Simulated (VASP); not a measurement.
All values below come from HSE06 screened hybrid, VASP's PBE PAW potentials (set 64) (plane waves; VASP 6.6.1).

Input for VASP

### KPOINTS
```
Automatic
0
G
 1 1 1
0 0 0
```

**POSCAR**
```
Ga35CN36
9.7366360
  0.4999999890  -0.8660253723   0.0000000000
  0.4999999890   0.8660253723   0.0000000000
  0.0000000000   0.0000000000   1.0841818448
Ga N C
35 36 1
Cart
  0.1660075028  -0.0969237115   0.2696833144
  0.1686297485   0.0955435600   1.0807156380
  0.1691457326  -0.0962045087   0.8111943956
  0.1639488952   0.0959001048   0.5380383352
  0.3260397378   0.1931267264   0.2705329330
  0.3344544619   0.3842690920   1.0806403557
  0.3395135289   0.1915162726   0.8020715556
  0.3302215483   0.3832247609   0.5394177242
  0.4980364236   0.4790400328   0.2715182346
  0.5011179000   0.6732794920   0.0022082348
  0.5023764528   0.4820583142   0.8149645101
  0.4993163332   0.6723731112   0.5413375459
  0.3314902216  -0.3865684853   0.2725045233
  0.3350608102  -0.1911721565   1.0821362709
  0.3391945943  -0.3813225517   0.8143785194
  0.3343863938  -0.1933663814   0.5384561701
  0.4973806746  -0.0993856514   0.2754060244
  0.5000727236   0.0962069475   0.0007205106
  0.5037508315  -0.0925963689   0.8033390629
  0.6537609767   0.1859504150   0.2827912015
  0.6682430172   0.3844817608   0.0044435095
  0.6792569692   0.1969677391   0.8170669135
  0.6641225998   0.3833909356   0.5493326324
  0.4979767291  -0.6747765494   0.2730257086
  0.5021333287  -0.4807542597   0.0019431206
  0.5074234692  -0.6719407876   0.8143633922
  0.5007686123  -0.4820509406   0.5392442790
  0.6667787594  -0.3852561118   0.2719342047
  0.6665619926  -0.1916976104   1.0826247522
  0.6695422402  -0.3840750364   0.8115134121
  0.6636644331  -0.1923768141   0.5399715519
  0.8305651949  -0.0968829652   0.2721079649
  0.8341155343   0.0968776433   0.0052385053
  0.8368914021  -0.0968534738   0.8162073324
  0.8305200713   0.0939845046   0.5501947483
  0.1650628098  -0.0982177090   0.4737074046
  0.1614903966   0.0934248700   0.1983288226
  0.1670973786  -0.0972447146   1.0149785359
  0.1712176346   0.0952759803   0.7434002904
  0.2961257256   0.2111289099   0.4599218997
  0.3325017994   0.3859241066   0.1984769431
  0.3365352020   0.1914291496   1.0083933726
  0.3370897884   0.3856449238   0.7451917544
  0.5002557226   0.4787781944   0.4761943037
  0.4983145358   0.6724781291   0.2056435327
  0.5023302483   0.4812504930   1.0184435558
  0.5020435109   0.6732673243   0.7459539207
  0.3284755487  -0.3919486067   0.4762410257
  0.3308071569  -0.1949476838   0.2009493669
  0.3352494254  -0.3849128535   1.0186511420
  0.3362707428  -0.1898735487   0.7438777895
  0.4991932707  -0.1164420774   0.4699284226
  0.4929414500   0.0932460649   0.2037921528
  0.5012328070  -0.0932736019   1.0090605009
  0.5234944577   0.1079139691   0.7184576535
  0.6410051836   0.1760432798   0.5099729425
  0.6647058768   0.3796857459   0.2098953841
  0.6684384155   0.1929362873   1.0200061310
  0.6716699867   0.3895125324   0.7517898466
  0.4899799693  -0.6752430261   0.4762003831
  0.4992720347  -0.4818790791   0.2052598788
  0.5010308901  -0.6729447198   1.0183922142
  0.5033928682  -0.4802894302   0.7448747507
  0.6662555103  -0.3826458937   0.4753681244
  0.6654348500  -0.1928920367   0.2010587289
  0.6674912302  -0.3844367740   1.0152307346
  0.6704475032  -0.1906704439   0.7459249302
  0.8325638641  -0.0959456505   0.4765887569
  0.8268577308   0.0974179149   0.2107333169
  0.8350461037  -0.0956805270   1.0199313110
  0.8421995784   0.0952511379   0.7529681893
  0.5259081536   0.1181477096   0.5730722107
```

INCAR:
```
SYSTEM  =  Ga35CN36
PREC  =  Normal; ENCUT  =  400; LREAL  =  Auto
LASPH  =  .TRUE.; ISYM  =  0; NELECT  =  292.0
EDIFF  =  1E-5; NELM  =  50; NELMIN  =  4
ALGO  =  Normal; LMAXMIX  =  4
ISMEAR  =  0; SIGMA  =  0.05
GGA  =  PE; LHFCALC  =  .TRUE.; AEXX  =  0.25
HFSCREEN  =  0.2; PRECFOCK  =  Fast
ISIF  =  0
LWAVE  =  .FALSE.; LCHARG  =  .FALSE.
```

POTCAR, in this order: Ga N C (PBE.64 set). Program: vasp_gam. Read from the step before: WAVECAR.

Output of the run:

**OSZICAR**
```
       N       E                     dE             d eps       ncg     rms          rms(c)
DAV:   1    -0.513982578021E+03   -0.51398E+03   -0.22366E+01   378   0.124E+01    0.934E+00
DAV:   2    -0.514148583111E+03   -0.16601E+00   -0.76625E-01   417   0.156E+00    0.639E+00
DAV:   3    -0.514096168173E+03    0.52415E-01   -0.39881E-02   426   0.510E-01    0.372E+00
DAV:   4    -0.514074652179E+03    0.21516E-01   -0.17867E-02   417   0.261E-01    0.211E+00
DAV:   5    -0.514068052645E+03    0.65995E-02   -0.52596E-03   417   0.138E-01    0.117E+00
DAV:   6    -0.514065777504E+03    0.22751E-02   -0.12364E-03   426   0.774E-02    0.649E-01
DAV:   7    -0.514064995271E+03    0.78223E-03   -0.39692E-04   423   0.506E-02    0.360E-01
DAV:   8    -0.514064747056E+03    0.24822E-03   -0.15544E-04   435   0.312E-02    0.199E-01
DAV:   9    -0.514064669672E+03    0.77384E-04   -0.41884E-05   354   0.161E-02    0.110E-01
DAV:  10    -0.514064647487E+03    0.22185E-04   -0.17061E-05   255   0.101E-02    0.598E-02
DAV:  11    -0.514064642948E+03    0.45394E-05   -0.70724E-06   216   0.548E-03
   1 F= -.51406464E+03 E0= -.51406464E+03  d E =-.543862E-18
```

File OUTCAR:
```
------------------------ aborting loop because EDIFF is reached ----------------------------------------
  volume of cell :      866.68
      direct lattice vectors                 reciprocal lattice vectors
     4.868317893 -8.432173817  0.000000000     0.102704879 -0.059296690  0.000000000
     4.868317893  8.432173817  0.000000000     0.102704879  0.059296690  0.000000000
     0.000000000  0.000000000 10.556283981     0.000000000  0.000000000  0.094730305
  FREE ENERGIE OF THE ION-ELECTRON SYSTEM (eV)
  ---------------------------------------------------
  free  energy   TOTEN  =      -514.0646429478 eV

  energy  without entropy=     -514.0646429478  energy(sigma->0) =     -514.06464295

  exchange ACFDT corr.  =         0.00000000  see jH, gK, PRB 81, 115126
```
(Selected blocks of OUTCAR.)

### OUTCAR
```
 val. band max:        4.6438286186   @ k =   0.0000   0.0000   0.0000

 cond. band min:       6.3650586140   @ k =   0.0000   0.0000   0.0000


 Fermi energy:         4.9540200714

 k-point     1 :       0.0000    0.0000    0.0000
  band No.  band energies     occupation
      1     -16.8639      2.00000
      2     -15.2202      2.00000
      3     -14.4885      2.00000
      4     -14.3305      2.00000
      5     -14.0811      2.00000
      6     -14.0344      2.00000
      7     -14.0089      2.00000
      8     -13.9637      2.00000
      9     -13.8989      2.00000
     10     -13.8493      2.00000
     11     -13.6448      2.00000
     12     -13.3320      2.00000
     13     -13.3174      2.00000
     14     -13.3009      2.00000
     15     -13.2934      2.00000
     16     -13.2870      2.00000
     17     -13.2543      2.00000
     18     -13.2362      2.00000
     19     -13.2070      2.00000
     20     -13.0954      2.00000
     21     -13.0490      2.00000
     22     -12.9876      2.00000
     23     -12.8352      2.00000
     24     -12.6567      2.00000
     25     -12.6113      2.00000
     26     -12.5940      2.00000
     27     -12.5744      2.00000
     28     -12.4407      2.00000
     29     -12.4337      2.00000
     30     -12.3893      2.00000
     31     -12.3856      2.00000
     32     -12.3719      2.00000
     33     -12.3505      2.00000
     34     -12.3084      2.00000
     35     -11.5955      2.00000
     36     -11.4264      2.00000
     37      -7.0873      2.00000
     38      -5.5353      2.00000
     39      -5.0213      2.00000
     40      -4.7808      2.00000
     41      -4.7215      2.00000
     42      -4.6852      2.00000
     43      -4.5649      2.00000
     44      -4.5524      2.00000
     45      -4.4911      2.00000
     46      -4.4525      2.00000
     47      -4.4253      2.00000
     48      -4.4066      2.00000
     49      -4.2774      2.00000
     50      -4.2242      2.00000
     51      -4.2124      2.00000
...
```

The cell is charged, with a uniform compensating background. The supercell is sampled at Γ alone, which is coarse: total energies, pressure and levels can be off, energies of defects by several tenths of an eV.

The cell is a supercell with a defect, built from GaN (wurtzite): C_Ga, charge -3. The cell's shape comes from a PBE relaxation. The run is not spin-polarised, so no state with unpaired spins was tried.
